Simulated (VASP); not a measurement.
# Gd2CCl2 (P-3m1) in VASP: single point with LDA

Aim: the single point of Gd2CCl2 with LDA.

Everything below comes from runs of VASP 6.6.1. Logs are shortened: lines on timing, memory, paths and dates and some standing lists are left out, and cuts for length are marked.

**1. The structure**

It takes space group P-3m1 (No. 164, trigonal). Conventional cell: a = 3.696 Å, b = 3.696 Å, c = 9.808 Å, α = 90.00°, β = 90.00°, γ = 120.00°. Gd (site symmetry 3m) has 3 C at 2.53 Å and 3 Cl at 2.74 Å as nearest neighbours. C (site symmetry -3m) is surrounded by 6 Gd at 2.53 Å. Cl (site symmetry 3m) is surrounded by 3 Gd at 2.74 Å.

The cell comes from a database or a generator and needn't be the stable form of this composition.

**2. Single point, LDA, collinear spin, typed start**

Contents of INCAR:

```
SYSTEM = Gd2CCl2
PREC     = Accurate       ! precision mode
ENCUT    = 520            ! plane-wave cutoff, eV
EDIFF    = 1E-6           ! SCF threshold, eV
ISMEAR   = -1             ! smearing method
SIGMA    = 0.05           ! smearing width, eV
LREAL    = .False.        ! projectors in reciprocal space
LASPH    = .True.         ! aspherical terms in the spheres
NELM     = 150            ! most SCF steps
ALGO     = Normal         ! electronic algorithm
ISIF     = 2              ! what is computed and relaxed
LWAVE    = .False.        ! write WAVECAR
LCHARG   = .False.        ! write CHGCAR
ISPIN    = 2              ! spin polarisation
MAGMOM   = 7 7 0 0 0      ! initial moments
LORBIT   = 11             ! projections on sites
LMAXMIX  = 6              ! l up to which the mixer works
GGA      = CA             ! functional
NBANDS   = 39             ! bands
```

Contents of KPOINTS:

```
Automatic mesh
0
Gamma
  10 10 4
  0 0 0
```

Contents of POSCAR:

```
Gd2CCl2
1.0
    3.6957650511      0.0000000000      0.0000000000
   -1.8478825256      3.2006264207      0.0000000000
    0.0000000000      0.0000000000      9.8081697075
Gd C Cl
2 1 2
Direct
    0.3333333333      0.6666666667      0.3618951611
    0.6666666667      0.3333333333      0.6381048389
    0.0000000000      0.0000000000      0.5000000000
    0.3333333333      0.6666666667      0.8127821712
    0.6666666667      0.3333333333      0.1872178288
```

Potentials or basis: VASP PAW PBE potentials, release 64 (Gd, C, Cl).

On the command line:

```bash
cat potpaw_PBE.64/Gd/POTCAR potpaw_PBE.64/C/POTCAR potpaw_PBE.64/Cl/POTCAR > POTCAR
mpirun -np 1 vasp_std > vasp.out
```

OUTCAR:

```text
SYSTEM = Gd2CCl2
   PREC = Accurate
   ENCUT = 520
   EDIFF = 1E-6
   ISMEAR = -1
   LREAL = .False.
   LASPH = .True.
   NELM = 150
   ISIF = 2
   ISPIN = 2
   LORBIT = 11
   GGA = CA

 ion  position               nearest neighbor table
   1  0.333  0.667  0.362-   3 2.53   3 2.53   3 2.53   5 2.74   5 2.74   5 2.74   2 3.45   2 3.45
                             2 3.45
   2  0.667  0.333  0.638-   3 2.53   3 2.53   3 2.53   4 2.74   4 2.74   4 2.74   1 3.45   1 3.45
                             1 3.45
   3  0.000  0.000  0.500-   1 2.53   2 2.53   2 2.53   1 2.53   2 2.53   1 2.53
   4  0.333  0.667  0.813-   2 2.74   2 2.74   2 2.74
   5  0.667  0.333  0.187-   1 2.74   1 2.74   1 2.74

  LATTYP: Found a hexagonal cell.
 ALAT       =     3.6957650511
 C/A-ratio  =     2.6538942741

  Lattice vectors:

 A1 = (   3.6957650511,   0.0000000000,   0.0000000000)
 A2 = (  -1.8478825256,   3.2006264207,   0.0000000000)
 A3 = (   0.0000000000,   0.0000000000,   9.8081697075)

Analysis of symmetry for initial positions (statically):
=====================================================================
 Subroutine PRICEL returns:
 Original cell was already a primitive cell.

 Routine SETGRP: Setting up the symmetry group for a
 hexagonal supercell.

 Subroutine GETGRP returns: Found 12 space group operations
 (whereof 12 operations were pure point group operations)
 out of a pool of 24 trial point group operations.

The static configuration has the point symmetry D_3d.

Analysis of symmetry for dynamics (positions and initial velocities):
=====================================================================
 Subroutine PRICEL returns:
 Original cell was already a primitive cell.

 Routine SETGRP: Setting up the symmetry group for a
 hexagonal supercell.

 Subroutine GETGRP returns: Found 12 space group operations
 (whereof 12 operations were pure point group operations)
 out of a pool of 24 trial point group operations.

The dynamic configuration has the point symmetry D_3d.

Analysis of structural, dynamic, and magnetic symmetry:
=====================================================================
 Subroutine PRICEL returns:
 Original cell was already a primitive cell.

[... 135 lines left out ...]
  Fermi-wavevector in a.u.,A,eV,Ry     =   1.268714  2.397521 21.900408  1.609635
  Thomas-Fermi vector in A             =   2.401794
   LORBIT       =     11    0 simple, 1 ext, 2 COOP (PROOUT), +10 PAW based schemes
   GGA     = CA    functional components
   LHFCALC =     F    Hartree Fock is set to
   AEXX    =    0.0000 exact exchange contribution
   IVDW    =     0    specifies the selected vdW correction
   LEPSILON=     F    determine dielectric tensor
   LRPA    =     F    only Hartree local field effects (RPA)
 spin polarized calculation
  energy-cutoff  :      520.00
  volume of cell :      116.02
 maximum number of plane-waves:      3160
   NGX = 13   NGY = 13   NGZ = 37

 number of electron      53.9999998 magnetization      14.0002563

 Free energy of the ion-electron system (eV)
  ---------------------------------------------------
  ext. energy  EPLUGINS =         0.00000000
  ---------------------------------------------------
  free energy    TOTEN  =       -45.60586554 eV

  energy without entropy =      -45.60520059  energy(sigma->0) =      -45.60553307

 E-fermi :   2.2361     XC(G=0):  -9.8039

 val. band max:        2.0104352203   @ k =   0.0000   0.0000   0.0000
 cond. band min:       2.3750759099   @ k =   0.5000   0.0000   0.0000
 fundamental gap:      0.3646406895
 Fermi energy:         2.2361019087

 spin component 1

 k-point     1 :       0.0000    0.0000    0.0000
  band No.  band energies     occupation
      1     -41.3997      1.00000
      2     -41.3413      1.00000
      3     -19.4499      1.00000
      4     -18.9220      1.00000
      5     -18.8130      1.00000
      6     -18.8130      1.00000
[... 997 lines left out ...]
     38       7.4981      0.00000
     39       7.5690      0.00000

 [... further k-points ...]

 spin component 2

 k-point     1 :       0.0000    0.0000    0.0000
  band No.  band energies     occupation
      1     -38.5789      1.00000
      2     -38.5054      1.00000
      3     -17.5984      1.00000
      4     -16.9846      1.00000
      5     -16.7265      1.00000
      6     -16.7265      1.00000
[... 997 lines left out ...]
     38       8.2447      0.00000
     39       8.4354      0.00000

 [... further k-points ...]
[... 5 lines left out ...]
  --------------------------------------------------------------------------------------
  -------------------------------------------------------------------------------------
  Total       -0.4224089     -0.4224089     -0.3847778      0.0000000      0.0000000      0.0000000
  in kB       -5.8333274     -5.8333274     -5.3136546      0.0000000      0.0000000      0.0000000
  external PRESSURE =      -5.6601032 kB  Pullay stress =       0.0000000 kB

 VOLUME and BASIS-vectors are now :
 -----------------------------------------------------------------------------
  energy-cutoff  :      520.00
  volume of cell :      116.02
      direct lattice vectors                 reciprocal lattice vectors
     3.695765051  0.000000000  0.000000000     0.270579971  0.156219419  0.000000000
    -1.847882526  3.200626421  0.000000000     0.000000000  0.312438838  0.000000000
     0.000000000  0.000000000  9.808169707     0.000000000  0.000000000  0.101955822

 POSITION                                       TOTAL-FORCE (eV/Angst)
 -----------------------------------------------------------------------------------
     -0.00000      2.13375      3.54953        -0.000000      0.000000     -0.016973
      1.84788      1.06688      6.25864         0.000000      0.000000      0.016973
      0.00000      0.00000      4.90408        -0.000000      0.000000      0.000000
     -0.00000      2.13375      7.97191         0.000000      0.000000      0.032308
      1.84788      1.06688      1.83626         0.000000      0.000000     -0.032308
 -----------------------------------------------------------------------------------
    total drift:                               -0.000000     -0.000000      0.000000

  FREE ENERGIE OF THE ION-ELECTRON SYSTEM (eV)
  ---------------------------------------------------
  free  energy   TOTEN  =       -45.6058655441 eV

  energy  without entropy=      -45.6052005894  energy(sigma->0) =      -45.60553307

 total charge

# of ion       s       p       d       f       tot
--------------------------------------------------
    1        2.033   5.616   0.547   7.018  15.214
    2        2.033   5.616   0.547   7.018  15.214
    3        0.859   1.417   0.000   0.000   2.276
    4        1.583   3.508   0.000   0.000   5.091
    5        1.583   3.508   0.000   0.000   5.091
--------------------------------------------------
tot          8.091  19.666   1.093  14.035  42.885

 magnetization (x)

# of ion       s       p       d       f       tot
--------------------------------------------------
    1       -0.002  -0.058   0.075   6.779   6.794
    2       -0.002  -0.058   0.075   6.779   6.794
    3       -0.010  -0.049   0.000   0.000  -0.059
    4       -0.001  -0.006   0.000   0.000  -0.007
    5       -0.001  -0.006   0.000   0.000  -0.007
--------------------------------------------------
tot         -0.016  -0.177   0.151  13.558  13.516
```

Run time: 26 min. Hardware: 1 thread of AMD EPYC 9R45 (Zen 5), shared host; peak memory 0.44 GiB.

Results:

- Free energy: -45.6059 eV
- Pressure: -0.6 GPa
- Largest force: 0.032 eV/Å
- Band gap on the k mesh: 0.36 eV, indirect (least direct gap 0.38 eV)
- Net moment: 14.00 μB per cell
- Site moments: Gd +6.79; C -0.06; Cl -0.01 μB
- Valence electrons inside the program's atomic spheres: Gd 15.21; C 2.28; Cl 5.09

Forces on the atoms (eV/Å):
```
Gd   0.000  0.000 -0.017
Gd   0.000  0.000  0.017
C    0.000  0.000  0.000
Cl   0.000  0.000  0.032
Cl   0.000  0.000 -0.032
```

Caveat: the PAW data sets were made with another functional, which shifts forces and pressure a little; spin-orbit coupling is left out, which moves the levels of the heavy elements; without U or exact exchange the f levels are misplaced, which can shift volumes.
